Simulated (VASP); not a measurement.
VASP runs on MgSe (rock salt) share one base input (PBE GGA, plane waves, VASP's PBE PAW potentials (set 64)) and change the settings named in each case.

**INCAR**
```
ISIF = 2   ! forces and stress, cell fixed
LWAVE = .FALSE.
ENCUT = 400   ! plane-wave cut-off (eV)
ALGO = Normal   ! blocked Davidson
ISMEAR = 0
LASPH = .TRUE.
NELM = 100
LCHARG = .FALSE.
LREAL = .FALSE.   ! projection in real space or not
LMAXMIX = 4   ! l cut-off of mixed one-centre charges
SIGMA = 0.05
PREC = Accurate
SYSTEM = MgSe
EDIFF = 1E-6
GGA = PE
```

### KPOINTS
```
Automatic mesh
0
Gamma
8 8 8
0 0 0
```

POSCAR:
```
MgSe
1
    0.0000000000     2.6534410000     2.6884620000
    2.6975910000     0.0000000000     2.6884620000
    2.6975910000     2.6534410000     0.0000000000
Mg Se
1 1
Direct
  0.0000000000   0.0000000000   0.0000000000
  0.4916060000   0.5083940000   0.5083940000
```

POTCAR, in this order: Mg Se (PBE.64 set). Program: vasp_std.

```csv
change,electronic steps
base run,12
ALGO = Fast,12
ALGO = VeryFast,19
ALGO = All,13
ALGO = Damped,19
ALGO = Conjugate,13
```

Left out are runs that ran out of time, are held back, or changed the cell or the kind of run, fixed moments of cells without a moment, rows past the twelfth, gaps on odd meshes, pressures of charged cells and columns that move by less than the noise.

The compound is MgSe in the rock salt structure. The cell was not relaxed at this level, it is distorted from the ideal structure.
